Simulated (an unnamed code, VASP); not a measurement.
# Si18O35 (V_O (F centre)) in two plane-wave programs, part 2 of 3

Aim: how closely do two programs agree when they are given the same cell, functional and k mesh? Of the first pair: The structure shown is the start of the unnamed-code relaxation below; VASP solves that cell, so the two are compared at the walk's first step.

VASP 6.6.1 and the unnamed code.

So far: The structure; the unnamed code: relaxation, PBE.

## Step 3: VASP: single point, PBE, start cell, pair 1

Level of this step: PBE; plane waves and PAW (Si, O) (VASP).

The same cell, functional, mesh and smearing now go to VASP, with its own data sets.

Lines of VASP's logs that name or quote its potential files are left out.

Contents of INCAR:

```
SYSTEM = Si18O35
PREC = Accurate
ENCUT = 520
EDIFF = 1E-06
NELM = 120
ISMEAR = -1
SIGMA = 0.01
LREAL = Auto
ALGO = Normal
GGA = PE
NBANDS = 184
LORBIT = 11
LWAVE = .FALSE.
LCHARG = .FALSE.
ISIF = 2
LASPH = .TRUE.
GGA_COMPAT = .FALSE.
EFERMI = MIDGAP
NCORE = 2
```

Contents of POSCAR:

```
Si18O35
1.0
    7.5315411399      4.3483373046      0.0000000000
   -7.5315411399      4.3483373046      0.0000000000
    0.0000000000      0.0000000000     11.0189520783
Si O
18 35
Direct
    0.1556585435      0.8364093891      0.1635511242
    0.4949913817      0.5063180143      0.1632376643
    0.8245906072      0.1714015840      0.1626707320
    0.1531485918      0.3177907251      0.3334600218
    0.4908201581      0.9855390915      0.3291371969
    0.8310117889      0.6543382535      0.3358563477
    0.0188316369      0.5143549210      0.0007353694
    0.3470308198      0.1680159310      0.0002105463
    0.6830119097      0.8426282455      0.0044217453
    0.1555561422      0.8350316844      0.6684366125
    0.4910010099      0.5018623992      0.6681266011
    0.8315257996      0.1757557642      0.6680672488
    0.1565478064      0.3208022368      0.8307033133
    0.4928443407      0.9790506738      0.8339671445
    0.8273020585      0.6490180957      0.8370462939
    0.0124918340      0.5017543809      0.4981330313
    0.3439881134      0.1712865406      0.5029688813
    0.6791698384      0.8386346780      0.5039399355
    0.2182934851      0.0332950931      0.1019285674
    0.5619109244      0.6999672639      0.1051973901
    0.8849452396      0.3607704490      0.1003709783
    0.2985897693      0.8617783546      0.2685278944
    0.6335966114      0.5230606687      0.2737604246
    0.9649511406      0.1845210944      0.2696169272
    0.1448466480      0.4458968524      0.4319526000
    0.4739717611      0.1071379420      0.4400979300
    0.8024431567      0.7725735728      0.4350947319
    0.2277390597      0.1903828275      0.3948120447
    0.5555426502      0.8584235556      0.3929803823
    0.8869505459      0.5216837368      0.3934449455
    0.3009223666      0.4398594023      0.2269906414
    0.6385369535      0.1080481829      0.2323499532
    0.9686859548      0.7742128751      0.2268019665
    0.1391318506      0.6929655113      0.0620098894
    0.4789020330      0.3672510463      0.0600932825
    0.8130999389      0.0299294177      0.0640299545
    0.2264619695      0.0346743960      0.6066164870
    0.5558478932      0.6975797088      0.6070990193
    0.8887159227      0.3700222148      0.6007624820
    0.2948000989      0.8527858978      0.7694961317
    0.6319157607      0.5281950234      0.7708033341
    0.9703735636      0.1975434227      0.7682737832
    0.1382832865      0.4406113171      0.9323777730
    0.4727836629      0.1119637524      0.9328502318
    0.8134537378      0.7756529750      0.9339389923
    0.2191194442      0.1893992321      0.8938757452
    0.5548157627      0.8569328139      0.9016900999
    0.8932618075      0.5210413087      0.8971143472
    0.3039741054      0.4474600109      0.7341467630
    0.6373934322      0.1098413779      0.7268254679
    0.9706399650      0.7775514625      0.7347372003
    0.1437343823      0.6941405904      0.5646096794
    0.8082049095      0.0374955830      0.5650157071
```

Contents of KPOINTS:

```
Automatic mesh
0
Gamma
1 1 1
0 0 0
```

The projector-augmented-wave data sets are Si and O (PBE family, release 64).

Launch:

```bash
> mpirun -np 8 vasp_gam
```

Numbers of over 12 decimals in the logs are rounded to 6 here.

Output:

```text
[banner, memory and clock lines left out]
running    8 mpi-ranks, on    1 nodes
[...]
LDA part: xc-table for (Slater+PW92), standard interpolation
 POSCAR, INCAR and KPOINTS ok, starting setup
[...]
entering main loop
       N       E                     dE             d eps       ncg     rms          rms(c)
DAV:   1     0.258108904581E+04    0.25811E+04   -0.16621E+05   376   0.149E+03
DAV:   2    -0.247402000640E+03   -0.28285E+04   -0.27458E+04   456   0.367E+02
DAV:   3    -0.465832748980E+03   -0.21843E+03   -0.21717E+03   432   0.109E+02
DAV:   4    -0.469912001381E+03   -0.40793E+01   -0.40619E+01   456   0.162E+01
[...]
DAV:  14    -0.414209490225E+03   -0.16160E-04   -0.91840E-05   440   0.328E-02    0.211E-02
DAV:  15    -0.414209488911E+03    0.13146E-05   -0.20233E-05   448   0.149E-02    0.903E-03
DAV:  16    -0.414209489036E+03   -0.12539E-06   -0.49917E-06   416   0.791E-03
   1 F= -.41420949E+03 E0= -.41420949E+03  d E =0.000000E+00
```

Parts of OUTCAR (step 3):

```text
  Total        0.1944175      2.0475658      2.3420759      1.2930034     -0.4778212     -2.0095197
  in kB        0.4315872      4.5453892      5.1991720      2.8703370     -1.0607149     -4.4609307
  external PRESSURE =       3.3920495 kB  Pullay stress =       0.0000000 kB

 POSITION                                       TOTAL-FORCE (eV/Angst)
 -----------------------------------------------------------------------------------
     -5.12710      4.31385      1.80216        -0.546590      1.488939      0.217789
     -0.08531      4.35403      1.79871         0.373431     -0.481515      2.061644
      4.91952      4.33091      1.79246         0.048168      0.856951      1.460403
     -1.24001      2.04780      3.67438         2.830713      0.534862     -1.561929
     -3.72600      6.41971      3.62675        -0.018161      0.083203      2.194706
      1.33062      6.45880      3.70079        -1.022494     -1.378117     -1.741950
     -3.73205      2.31848      0.00810         2.812674     -3.967966     -1.256772
      1.34826      2.23960      0.00232        -2.874774      0.883928     -1.230540
     -1.20216      6.63400      0.04872         1.958267     -0.446795     -1.813231
     -5.11750      4.30741      7.36547        -0.381492      0.717820     -1.401193
     -0.08180      4.31731      7.36205         0.598735     -1.646350     -2.067311
      4.93896      4.38000      7.36140        -2.311547     -0.122904     -0.982703
     -1.23709      2.07568      9.15348         2.085284      0.713050      1.096066
     -3.66188      6.40030      9.18944        -1.873476      0.436823     -1.634039
[...]
-----------------------------------------------------------------------------------
    total drift:                                0.000830      0.012033      0.011520

  FREE ENERGIE OF THE ION-ELECTRON SYSTEM (eV)
  ---------------------------------------------------
  free  energy   TOTEN  =      -414.2094890361 eV

  energy  without entropy=     -414.2094890361  energy(sigma->0) =     -414.20948904

[... 3 further parts left out ...]
[key lines of the parts left out:]
E-fermi :   4.3580
```

The run ends at a pressure of 0.34 GPa, with forces up to 5.0 eV/Å.

## Step 4: Side by side

Known differences besides the potentials themselves: the cutoff is 420 eV in the unnamed code and 520 eV in VASP (PREC = Accurate, projectors in real space). Total energies have different zeros and are not compared.

Forces on 9 of the 53 atoms, those with the largest forces and the largest differences (eV/Å; atoms numbered as in POSCAR):

```tsv
atom	unnamed code x, y, z	VASP x, y, z
Si4	2.794, 0.529, -1.550	2.831, 0.535, -1.562
Si7	2.774, -3.967, -1.267	2.813, -3.968, -1.257
Si8	-2.853, 0.857, -1.220	-2.875, 0.884, -1.231
Si9	1.931, -0.454, -1.781	1.958, -0.447, -1.813
Si11	0.604, -1.621, -2.035	0.599, -1.646, -2.067
Si17	-0.472, 2.463, 0.359	-0.483, 2.512, 0.383
O34	-1.056, 3.137, 1.632	-1.082, 3.148, 1.655
O39	0.980, -1.407, 1.088	1.005, -1.434, 1.111
O45	-2.331, 0.088, 1.960	-2.372, 0.080, 1.989
```

The forces differ by 17 meV/Å r.m.s., which is 1.5 % of the r.m.s. force of 1.138 eV/Å (both taken over all components).

## Step 5: VASP: single point, PBE, pair 2

With cell and atoms fixed, the geometry can't cause a difference; cores, projectors, grids and the points listed under the comparison can.

Contents of INCAR:

```
SYSTEM = Si18O35
PREC = Accurate
ENCUT = 520
EDIFF = 1E-06
NELM = 200
ISMEAR = -1
SIGMA = 0.01
LREAL = Auto
ALGO = Normal
GGA = PE
NBANDS = 184
ISPIN = 2
MAGMOM = 0 0 0 0 0 0 0 0 0 0 0 0 0 0 0 0 0 0 0 0 0 0 0 0 0 0 0 0 0 0 0 0 0 0 0 0 0 0 0 0 0 0 0 0 0 0 0 0 0 0 0 0 0
LORBIT = 11
LWAVE = .FALSE.
LCHARG = .FALSE.
ISIF = 2
NUPDOWN = 0
LASPH = .TRUE.
GGA_COMPAT = .FALSE.
NCORE = 2
```

Contents of POSCAR:

```
Si18O35
1.0
    7.5315411399      4.3483373046      0.0000000000
   -7.5315411399      4.3483373046      0.0000000000
    0.0000000000      0.0000000000     11.0189520783
Si O
18 35
Direct
    0.1644838904      0.8416375405      0.1682110823
    0.4858300494      0.5049360817      0.1646786047
    0.8330692622      0.1683111921      0.1675109853
    0.1584703791      0.3265126440      0.3355786998
    0.4991979090      0.0166730908      0.3441778749
    0.8194969112      0.6574659743      0.3285559508
    0.0328882592      0.5117346124      0.9984307420
    0.3436869387      0.1711404666      0.0011100477
    0.6748252561      0.8324684241      0.9982210677
    0.1585635761      0.8432777271      0.6702346435
    0.4870875785      0.4495991830      0.6434167965
    0.8188252034      0.1633712147      0.6719580516
    0.1656309765      0.3178292897      0.8283565775
    0.4897482284      0.9860846279      0.8359660570
    0.8197204080      0.6360265120      0.8262277178
    0.0040013875      0.5090869616      0.5005814151
    0.3676880097      0.2122256368      0.5229066785
    0.6704908923      0.8284667398      0.4973806548
    0.2136562903      0.0270663241      0.1006394674
    0.5461136229      0.6950162883      0.1016135390
    0.9101879416      0.3586908907      0.0975837169
    0.3056999683      0.8896621782      0.2811105772
    0.6264411884      0.5241770434      0.2691384504
    0.9717017111      0.1798180817      0.2725688981
    0.1317661100      0.4671063955      0.4171506829
    0.5001314089      0.1661505812      0.4391608932
    0.8143908433      0.8136786509      0.4078576582
    0.2384630651      0.2321395736      0.4232539490
    0.5411932902      0.8796933825      0.4187022309
    0.8648079935      0.5336059192      0.4152082170
    0.2939031741      0.4376911253      0.2262312285
    0.6466199701      0.1190169388      0.2354737738
    0.9637696990      0.7559630182      0.2214163017
    0.1622181509      0.6981554338      0.0701786213
    0.4724283141      0.3626898612      0.0635081513
    0.8075748151      0.0188933794      0.0670157616
    0.2350750788      0.0367236195      0.6068160319
    0.5481441305      0.6296557531      0.5631127466
    0.8863365004      0.3435452058      0.5921384617
    0.2992090998      0.8561518032      0.7728278225
    0.6456361188      0.4939233875      0.7444373641
    0.9657336281      0.1954602079      0.7747858360
    0.1648606290      0.4606237694      0.9248887705
    0.4730812958      0.1079824817      0.9407341138
    0.7793519988      0.7474874175      0.9281028170
    0.2187004557      0.1857912456      0.8978433264
    0.5570921704      0.8605779734      0.8959812689
    0.9020597999      0.5292114458      0.8993946247
    0.3091543144      0.4184788091      0.7184307946
    0.6311647279      0.1183961987      0.7349818413
    0.9673167719      0.7819625668      0.7331385345
    0.1333585778      0.6925443560      0.5722302807
    0.7863591832      0.9911692187      0.5923179513
```

KPOINTS is that of step 3.

Launch:

```bash
> mpirun -np 8 vasp_gam
```

Output:

```text
[... set-up lines as in an earlier step ...]
 entering main loop
       N       E                     dE             d eps       ncg     rms          rms(c)
DAV:   1     0.255990274628E+04    0.25599E+04   -0.16645E+05   752   0.149E+03
DAV:   2    -0.250990202613E+03   -0.28109E+04   -0.27270E+04   920   0.366E+02
DAV:   3    -0.467282575953E+03   -0.21629E+03   -0.21504E+03   880   0.109E+02
DAV:   4    -0.471349009497E+03   -0.40664E+01   -0.40524E+01   896   0.161E+01
[...]
DAV:  15    -0.416279206794E+03   -0.11219E-04   -0.73883E-06   832   0.957E-03    0.948E-03
DAV:  16    -0.416279208854E+03   -0.20599E-05   -0.30376E-06   656   0.789E-03    0.202E-03
DAV:  17    -0.416279208784E+03    0.69875E-07   -0.15593E-06   624   0.464E-03
   1 F= -.41627921E+03 E0= -.41627921E+03  d E =-.348605E-12  mag=    -0.0000
```

Parts of OUTCAR (step 5):

```text
  Total       -3.6971153     -9.6871396     -7.6472170      1.8980394     -1.6767223     -0.2192212
  in kB       -8.2072226    -21.5044715    -16.9760494      4.2134557     -3.7221541     -0.4866488
  external PRESSURE =     -15.5625812 kB  Pullay stress =       0.0000000 kB

 POSITION                                       TOTAL-FORCE (eV/Angst)
 -----------------------------------------------------------------------------------
     -5.10001      4.37496      1.85351         0.142219      0.070890      0.292008
     -0.14390      4.30819      1.81459         0.021651      0.027493      0.020883
      5.00665      4.35434      1.84580        -0.071390      0.004528      0.016498
     -1.26562      2.10887      3.69773         0.019233     -0.024450      0.156024
      3.63416      2.24318      3.79248        -0.108743      0.286859     -0.003330
      1.22034      6.42233      3.62034         0.000572      0.010591      0.153451
     -3.60645      2.36820     11.00166         0.025761     -0.018190      0.038619
      1.29954      2.23864      0.01223         0.021414      0.049146      0.008153
     -1.18730      6.55422     10.99935         0.053169      0.016724     -0.024149
     -5.15695      4.35634      7.38528         0.006713      0.022336     -0.013356
      0.28235      4.07303      7.08978        -1.269691      1.833143      1.680622
      4.93658      4.27092      7.40427         0.012737     -0.055480     -0.143632
     -1.14629      2.10225      9.12762         0.000978      0.103811     -0.122450
     -3.73818      6.41742      9.21147         0.020667     -0.020405     -0.019673
[...]
-----------------------------------------------------------------------------------
    total drift:                                0.012168     -0.003465      0.001971

  FREE ENERGIE OF THE ION-ELECTRON SYSTEM (eV)
  ---------------------------------------------------
  free  energy   TOTEN  =      -416.2792087841 eV

  energy  without entropy=     -416.2792087841  energy(sigma->0) =     -416.27920878

 magnetization (x)
# of ion       s       p       d       tot
------------------------------------------
    1       -0.000  -0.000   0.000  -0.000
    2        0.000  -0.000   0.000   0.000
    3        0.000   0.000   0.000   0.000
    4       -0.000  -0.000   0.000  -0.000
    5       -0.000  -0.000   0.000  -0.000
    6        0.000   0.000   0.000   0.000
    7        0.000   0.000   0.000   0.000
    8        0.000   0.000   0.000   0.000
    9        0.000   0.000   0.000   0.000
   10        0.000   0.000   0.000   0.000
   11        0.000   0.000   0.000   0.000
   12       -0.000  -0.000   0.000  -0.000
   13       -0.000  -0.000   0.000  -0.000
[...]
--------------------------------------------------
tot         -0.000  -0.000   0.000  -0.000

[... 2 parts as in an earlier step ...]

[... 1 further part left out ...]
[key lines of the parts left out:]
E-fermi :   0.9382
```

The run ends at a pressure of -1.56 GPa, with forces up to 3.0 eV/Å.

## Step 6: unnamed code: single point, PBE, pair 2

The same cell, functional, mesh and smearing now go to the unnamed code.

The cell is taken from a series of runs on this material, whose earlier steps may have relaxed, scaled, displaced or heated it; both programs get it as it stands.

Contents of input.yaml:

```yaml
crystal:
  lattice:
    - [7.53154114, 4.3483373, 0.0]
    - [-7.53154114, 4.3483373, 0.0]
    - [0.0, 0.0, 11.01895208]
  atoms:
    - { symbol: Si, position: [0.16448389037, 0.84163754054, 0.16821108234] }
    - { symbol: Si, position: [0.48583004943, 0.50493608174, 0.16467860475] }
    - { symbol: Si, position: [0.83306926221, 0.16831119209, 0.16751098532] }
    - { symbol: Si, position: [0.15847037911, 0.32651264398, 0.33557869979] }
    - { symbol: Si, position: [0.49919790896, 1.01667309084, 0.34417787486] }
    - { symbol: Si, position: [0.81949691125, 0.65746597428, 0.32855595082] }
    - { symbol: Si, position: [0.03288825924, 0.51173461237, -0.001569258] }
    - { symbol: Si, position: [0.3436869387, 0.1711404666, 0.00111004773] }
    - { symbol: Si, position: [0.6748252561, 0.83246842413, -0.00177893227] }
    - { symbol: O, position: [0.21365629027, 0.0270663241, 0.10063946745] }
    - { symbol: O, position: [0.54611362286, 0.69501628826, 0.10161353903] }
    - { symbol: O, position: [0.91018794164, 0.3586908907, 0.09758371688] }
    - { symbol: O, position: [0.30569996832, 0.88966217815, 0.28111057723] }
    - { symbol: O, position: [0.6264411884, 0.52417704339, 0.26913845038] }
    - { symbol: O, position: [0.9717017111, 0.17981808166, 0.27256889809] }
    - { symbol: O, position: [0.13176610997, 0.46710639552, 0.4171506829] }
    - { symbol: O, position: [0.50013140889, 0.1661505812, 0.43916089323] }
    - { symbol: O, position: [0.81439084332, 0.81367865092, 0.4078576582] }
    - { symbol: O, position: [0.23846306511, 0.2321395736, 0.42325394895] }
    - { symbol: O, position: [0.54119329022, 0.87969338254, 0.41870223093] }
    - { symbol: O, position: [0.86480799349, 0.53360591923, 0.41520821705] }
    - { symbol: O, position: [0.29390317408, 0.43769112532, 0.22623122851] }
    - { symbol: O, position: [0.6466199701, 0.1190169388, 0.2354737738] }
    - { symbol: O, position: [0.96376969903, 0.75596301824, 0.22141630169] }
    - { symbol: O, position: [0.16221815092, 0.69815543376, 0.07017862127] }
    - { symbol: O, position: [0.47242831413, 0.3626898612, 0.06350815132] }
    - { symbol: O, position: [0.80757481511, 0.01889337944, 0.06701576156] }
    - { symbol: Si, position: [0.15856357606, 0.84327772713, 0.67023464352] }
    - { symbol: Si, position: [0.48708757848, 0.44959918303, 0.64341679654] }
    - { symbol: Si, position: [0.81882520343, 0.16337121471, 0.67195805163] }
    - { symbol: Si, position: [0.16563097646, 0.31782928966, 0.8283565775] }
    - { symbol: Si, position: [0.48974822838, 0.98608462786, 0.83596605696] }
    - { symbol: Si, position: [0.81972040797, 0.63602651204, 0.82622771783] }
    - { symbol: Si, position: [0.00400138749, 0.50908696164, 0.50058141511] }
    - { symbol: Si, position: [0.36768800966, 0.2122256368, 0.52290667851] }
    - { symbol: Si, position: [0.67049089228, 0.82846673975, 0.49738065478] }
    - { symbol: O, position: [0.2350750788, 0.03672361949, 0.60681603194] }
    - { symbol: O, position: [0.54814413054, 0.62965575305, 0.56311274661] }
    - { symbol: O, position: [0.88633650043, 0.3435452058, 0.59213846171] }
    - { symbol: O, position: [0.29920909984, 0.8561518032, 0.7728278225] }
    - { symbol: O, position: [0.6456361188, 0.49392338752, 0.74443736406] }
    - { symbol: O, position: [0.96573362815, 0.19546020786, 0.77478583597] }
    - { symbol: O, position: [0.16486062896, 0.46062376939, 0.92488877046] }
    - { symbol: O, position: [0.47308129582, 0.10798248167, 0.94073411383] }
    - { symbol: O, position: [0.77935199879, 0.74748741746, 0.92810281704] }
    - { symbol: O, position: [0.21870045574, 0.18579124561, 0.8978433264] }
    - { symbol: O, position: [0.55709217039, 0.8605779734, 0.89598126886] }
    - { symbol: O, position: [0.90205979992, 0.52921144578, 0.89939462468] }
    - { symbol: O, position: [0.30915431436, 0.4184788091, 0.71843079462] }
    - { symbol: O, position: [0.63116472789, 0.11839619872, 0.73498184132] }
    - { symbol: O, position: [0.96731677191, 0.78196256675, 0.73313853449] }
    - { symbol: O, position: [0.13335857778, 0.69254435604, 0.57223028066] }
    - { symbol: O, position: [0.78635918318, -0.00883078127, 0.59231795129] }
  host:
    repeats: [1, 1, 2]
    atoms:
      - { symbol: Si, position: [0.15886244, 0.84113756, 0.33333333] }
      - { symbol: Si, position: [0.49219578, 0.50780422, 0.33333333] }
      # ... 25 more atoms of the perfect host
basis:
  ecutwfc: 420
  xc_grid: 2
hamiltonian:
  xc: pbe
kpoints:
  mp_grid: { grid: [1, 1, 1] }
magnetization:
  spin_polarized: true
  initial_magnetization: 0
  spin_locking: { lock_magnetization: hard }
scf:
  occupations: { method: fermi_dirac, width: 0.01 }
  max_iter: 100
  n_extra_bands: 16
  lower_state_search: "off"
output:
  forces: true
checkpoint:
  read: "../exc.ground.q0.run"
  write: "../exc0_q0.ground.lm0.25.run"
  compress: false
  write_wavefunctions: false
  write_every: 100000
```

Launch:

```bash
> dft run input.yaml --threads 4 --pin off --max-ram 7536MiB --backend cpu --events-out ev --progress --plain --runs-dir out
```

Output:

```text
[...]
atom   6  Si    -0.01265533     0.02018462     0.16228391
  atom   7  Si     0.02427418    -0.02534101     0.03578158
  atom   8  Si     0.01671843     0.04211776     0.00467480
[...]
atom  50  O      0.06478449     0.04932771    -0.04572652
  atom  51  O     -0.01376227    -0.13880262     0.09916817
  atom  52  O      0.02469537    -0.06084652    -0.01315826
  atom  53  O      0.03969446    -0.28562005    -0.21496237
  max |Σ_I F_I| component: 2.25e-5 eV/Å
[key lines of the parts left out:]
SCF converged after 9 iterations
Magnetization: 0.0000 μB (141.0000 up, 141.0000 down)
Free energy (F): -31362.701204 eV
Fermi energy:    4.820863 (↑ 4.820863, ↓ 4.820863) eV
```

The job ended after 1.3 s (4 threads of AMD EPYC 9R45 (Zen 5), shared host; peak memory 0.85 GiB).

## Step 7: Side by side

Forces on 7 of the 53 atoms, those with the largest forces and the largest differences (eV/Å; atoms numbered as in POSCAR):

```tsv
atom	unnamed code x, y, z	VASP x, y, z
Si11	-1.295, 1.874, 1.717	-1.270, 1.833, 1.681
Si17	1.716, -1.919, -1.730	1.692, -1.887, -1.690
O22	-0.229, -0.236, -0.433	-0.237, -0.237, -0.442
O26	0.229, -0.550, -0.119	0.234, -0.553, -0.120
O27	-0.358, -0.379, 0.351	-0.357, -0.383, 0.353
O29	0.613, 0.145, 0.406	0.623, 0.157, 0.409
O38	-0.563, 1.139, -0.654	-0.566, 1.165, -0.669
```

The forces differ by 9.5 meV/Å r.m.s., which is 2.5 % of the r.m.s. force of 0.378 eV/Å (both taken over all components).

(Part 2 of 3 ends here.)

[Lines on the potential files, build, host, timing and source positions are cut from VASP's logs without a mark.]

[Logs are printed without paths, hosts, clocks, repeated set-up lines and the standing remarks that a program may print on its own settings, such as how far it seeks lower states.]

[Hosts, paths, dates, database ids (printed as entryN), source tags and the programs' standing remarks are cut or masked in the printed files.]

[VASP runs that did not converge can be left out without a line of their own.]
